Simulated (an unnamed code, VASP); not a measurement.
# HfTeSe in two plane-wave programs, part 2 of 2

Wanted: the spread between two codes on one cell, functional and k mesh. Of the first pair: The structure shown is the start of the unnamed-code relaxation below; VASP solves that cell, so the two are compared at the walk's first step.

VASP 6.6.1 and the unnamed code.

So far. Step 3 (VASP: single point, PBEsol, start cell, pair 1): The run ends at a pressure of 0.20 GPa, with forces up to 0.094 eV/Å.

### Step 6. VASP: single point, PBEsol, relaxed atoms in a fixed cell, pair 2

Level of this step: PBEsol; plane waves and PAW (Hf_pv, Se, Te) (VASP).

The same cell, functional, mesh and smearing now go to VASP, with its own data sets.

Input file INCAR:

```
SYSTEM = HfTeSe
PREC = Accurate
ENCUT = 400
EDIFF = 1E-06
NELM = 120
ISMEAR = 1
SIGMA = 0.2
LREAL = .FALSE.
ALGO = Normal
GGA = PS
NBANDS = 17
LASPH = .TRUE.
LORBIT = 11
LWAVE = .FALSE.
LCHARG = .FALSE.
ISIF = 2
LDIPOL = .TRUE.
IDIPOL = 3
DIPOL = 0.5 0.5 0.332
LVHAR = .TRUE.
GGA_COMPAT = .FALSE.
NELMDL = -8
KPAR = 2
```

Input file POSCAR:

```
HfTeSe
1.0
    3.7926951833      0.0000000000      0.0000000000
   -1.8963475917      3.2188789700      0.0000000000
    0.0000000000      0.0000000000     30.0000000000
Hf Se Te
1 1 1
Direct
    0.9996879785      0.9993759570      0.3364634423
    0.3354621332      0.6709242663      0.3865077020
    0.6648498884      0.3296997767      0.2736955225
```

Input file KPOINTS:

```
Automatic mesh
0
Gamma
12 12 1
0 0 0
```

Potentials, in the order of the species: Hf_pv, Se and Te (PBE family, release 64).

The run is started by

```bash
mpirun -np 2 vasp_std
```

Numbers of over 12 decimals in the logs are rounded to 6 here.

What it wrote:

```text
[banner, memory and clock lines left out]
running    2 mpi-ranks, on    1 nodes
[...]
[... a notice as in an earlier step ...]

 LDA part: xc-table for (Slater+PW92), standard interpolation
 POSCAR, INCAR and KPOINTS ok, starting setup
[...]
entering main loop
       N       E                     dE             d eps       ncg     rms          rms(c)
DAV:   1     0.944167833121E+02    0.94417E+02   -0.80549E+03  1830   0.736E+02
DAV:   2    -0.116092665875E+02   -0.10603E+03   -0.10368E+03  1935   0.151E+02
DAV:   3    -0.218575598786E+02   -0.10248E+02   -0.10190E+02  2146   0.474E+01
DAV:   4    -0.220513442300E+02   -0.19378E+00   -0.19356E+00  2289   0.761E+00
[...]
DAV:  25    -0.209958227138E+02   -0.18189E-05   -0.23925E-08  1659   0.429E-04    0.250E-04
DAV:  26    -0.209958245091E+02   -0.17952E-05   -0.28343E-08  1454   0.433E-04    0.768E-05
DAV:  27    -0.209958248578E+02   -0.34872E-06   -0.33068E-09  1427   0.175E-04
   1 F= -.20995825E+02 E0= -.20994834E+02  d E =-.297129E-02
```

From OUTCAR (step 6):

```text
  Total        0.0329411      0.6851676     -0.0800297     -0.0000000     -0.0002156      0.0000000
  in kB        0.1441037      2.9973229     -0.3500967     -0.0000000     -0.0009433      0.0000000
  external PRESSURE =       0.9304433 kB  Pullay stress =       0.0000000 kB

 POSITION                                       TOTAL-FORCE (eV/Angst)
 -----------------------------------------------------------------------------------
      1.89635      3.21687     10.09390         0.000000     -0.000028      0.016495
      0.00000      2.15962     11.59523         0.000000     -0.000111     -0.025644
      1.89635      1.06126      8.21087        -0.000000      0.000139      0.009149
 -----------------------------------------------------------------------------------
    total drift:                               -0.000001      0.000387      0.000191

  FREE ENERGIE OF THE ION-ELECTRON SYSTEM (eV)
  ---------------------------------------------------
  free  energy   TOTEN  =       -20.9958248578 eV

  energy  without entropy=      -20.9928535691  energy(sigma->0) =      -20.99483443

[... 2 parts as in an earlier step ...]

[... 1 further part left out ...]
[key lines of the parts left out:]
E-fermi :  -2.6848
```

The run ends at a pressure of 0.09 GPa, with forces up to 0.026 eV/Å.

### Step 7. Comparison

What differs besides the data sets and the points named for the pairs above, as far as they apply: the data sets hold 58 valence electrons in the unnamed code (on its PAW soft_1 files) and 22 in VASP. Total energies have different zeros and are not compared.

The largest component of a force difference here is 26 meV/Å. Where the cell holds vacuum, a pressure given here is an average over it and none of the material.

### Step 8. The unnamed code: relaxation, PBEsol

The two programs are compared at the cell with which this relaxation starts, whose forces are those of its first step.

The structure compared here is the start of the unnamed-code relaxation; VASP solves that cell, so the two are compared at the walk's first step.

Input file input.yaml:

```yaml
crystal:
  lattice:
    - [3.7547682315, 0.0, 0.0]
    - [-1.8773841158, 3.2845703776, 0.0]
    - [0.0, 0.0, 30.0]
  atoms:
    - { symbol: Hf, position: [0.0, 0.0, 0.3364625827] }
    - { symbol: Se, position: [0.3333333333, 0.6666666667, 0.3858626261] }
    - { symbol: Te, position: [0.6666666667, 0.3333333333, 0.2743414579] }
  periodic: [true, true, false]
kpoints:
  mp_grid: { grid: [12, 12, 1] }
hamiltonian:
  xc: pbesol
  pseudopotentials: { kind: paw, paw: { folder: soft_1 }, xc_functional: pbe }
scf:
  occupations: { method: methfessel_paxton, width: 0.2 }
output:
  forces: true
  stress: true
  eigenvalues: true
relax:
  adjacent_minimum: "off"
  f_tol: 0.001
  max_steps: 60
```

The run is started by

```bash
dft run input.yaml --threads 4 --pin off --max-ram 16384MiB --backend cpu --events-out ev --progress --plain --runs-dir out
```

What it wrote:

```text
[...]
Crystal: 3 atoms, lattice volume = 369.984 Å³
Basis set: ecut = 420 eV, 7245 PW (Γ), exchange–correlation on 54×54×432 points (8 copies of the dense FFT grid, shifted against one another)
Bands: 35, of which v1, the nominal top of the filled ones, is band 29 counted from 1 (28 counted from 0)
Symmetry: 2 space group operations
[...]
F+E_penalty+E_count = -27927.72340335 eV   max|allowed force component| = 4.064e-4 eV/Å
  cell:  # Å, volume = 369.9840 Å³
    - [3.7547682315, 2.8578884280338135e-11, 0.0]
    - [-1.877384115775, 3.284570, 0.0]
    - [0.0, 0.0, 30.0]
  atoms:
    - { symbol: Hf, position: [0.000102099, 0.000204197, 0.336462] }
    - { symbol: Se, position: [0.332317, 0.664634, 0.386188] }
    - { symbol: Te, position: [0.667581, 0.335162, 0.274017] }
[key lines of the parts left out:]
SCF converged after 3 iterations
Free energy (F): -27927.723403 eV
Fermi energy:    -4.798758 eV
P = ½ c Tr σ = 0.2810 N/m
```

Elapsed: 41 s, on 4 threads of Intel Xeon 6975P-C (Granite Rapids), shared host; peak memory 1 GiB.

### Step 9. VASP: single point, PBEsol, start cell, pair 3

The same cell, functional, mesh and smearing now go to VASP, with its own data sets.

INCAR is that of step 6.

Input file POSCAR:

```
HfTeSe
1.0
    3.7547682315      0.0000000000      0.0000000000
   -1.8773841158      3.2845703776      0.0000000000
    0.0000000000      0.0000000000     30.0000000000
Hf Se Te
1 1 1
Direct
    0.0000000000      0.0000000000      0.3364625667
    0.3333333965      0.6666667930      0.3858626333
    0.6666666982      0.3333333965      0.2743414667
```

KPOINTS is that of step 6.

The run is started by

```bash
mpirun -np 2 vasp_std
```

What it wrote:

```text
[... set-up lines as in an earlier step ...]
 entering main loop
       N       E                     dE             d eps       ncg     rms          rms(c)
DAV:   1     0.922265442990E+02    0.92227E+02   -0.79893E+03  1838   0.730E+02
DAV:   2    -0.117358662334E+02   -0.10396E+03   -0.10122E+03  1939   0.148E+02
DAV:   3    -0.218856853657E+02   -0.10150E+02   -0.10109E+02  2129   0.469E+01
DAV:   4    -0.220757731332E+02   -0.19009E+00   -0.18989E+00  2379   0.758E+00
[...]
DAV:  25    -0.210005413859E+02   -0.17058E-05   -0.22104E-08  1616   0.397E-04    0.253E-04
DAV:  26    -0.210005432773E+02   -0.18915E-05   -0.32485E-08  1494   0.450E-04    0.134E-04
DAV:  27    -0.210005435508E+02   -0.27348E-06   -0.19928E-09  1428   0.138E-04
   1 F= -.21000544E+02 E0= -.20999234E+02  d E =-.392915E-02
```

From OUTCAR (step 9):

```text
  Total        0.5286193      0.1121856      0.2420677     -0.0000000     -0.1171883      0.0000000
  in kB        2.2891310      0.4858081      1.0482490     -0.0000000     -0.5074716      0.0000000
  external PRESSURE =       1.2743960 kB  Pullay stress =       0.0000000 kB

 POSITION                                       TOTAL-FORCE (eV/Angst)
 -----------------------------------------------------------------------------------
      0.00000      0.00000     10.09388        -0.000000      0.016453      0.016025
     -0.00000      2.18971     11.57588         0.000000     -0.044228      0.070667
      1.87738      1.09486      8.23024        -0.000000      0.027776     -0.086692
 -----------------------------------------------------------------------------------
    total drift:                                0.000001      0.000061      0.000327

  FREE ENERGIE OF THE ION-ELECTRON SYSTEM (eV)
  ---------------------------------------------------
  free  energy   TOTEN  =       -21.0005435508 eV

  energy  without entropy=      -20.9966143980  energy(sigma->0) =      -20.99923383

[... 1 part as in an earlier step ...]

[... 2 further parts left out ...]
[key lines of the parts left out:]
E-fermi :  -2.7114
```

The run ends at a pressure of 0.13 GPa, with forces up to 0.091 eV/Å.

### Step 10. Side by side

What differs besides the data sets and the points named for the pairs above, as far as they apply: the data sets hold 58 valence electrons in the unnamed code (on its PAW soft_1 files) and 22 in VASP. Total energies have different zeros and are not compared.

Forces (eV/Å; atoms numbered as in POSCAR):

```csv
atom,"unnamed code x, y, z","VASP x, y, z"
Hf1,"0.000, 0.017, 0.000","0.000, 0.016, 0.016"
Se2,"0.000, -0.044, 0.096","0.000, -0.044, 0.071"
Te3,"0.000, 0.028, -0.097","0.000, 0.028, -0.087"
```

The forces differ by 11 meV/Å r.m.s., which is 25.3 % of the r.m.s. force of 0.042 eV/Å (both taken over all components). Where the cell holds vacuum, a pressure given here is an average over it and none of the material.

### Step 11. Outcome

```yaml
r_m_s_force_difference_single_point_pbesol_start_cell_pair_1: 10 meV/Å
r_m_s_force_difference_single_point_pbesol_relaxed_atoms_in_a_fixed_cell_pair_2: 11 meV/Å
r_m_s_force_difference_single_point_pbesol_start_cell_pair_3: 11 meV/Å
```

**Reading.** The r.m.s. force difference is 11 meV/Å (single point, PBEsol, relaxed atoms in a fixed cell, pair 2), within the 12 meV/Å picked in this series as the mark of a large difference. The data sets hold unlike numbers of valence electrons (58 in the unnamed code and 22 in VASP), so part of the differences may come from the potentials. 3 further pairs of this series are not shown here. How closely two codes agree says nothing of how well the functional describes the real material.

[Lines on the potential files, build, host, timing and source positions are cut from VASP's logs without a mark.]

[Logs are printed without paths, hosts, clocks, repeated set-up lines and the standing remarks that a program may print on its own settings, such as how far it seeks lower states.]

[Hosts, paths, dates, database ids (printed as entryN), source tags and the programs' standing remarks are cut or masked in the printed files.]

[VASP runs that did not converge can be left out without a line of their own.]
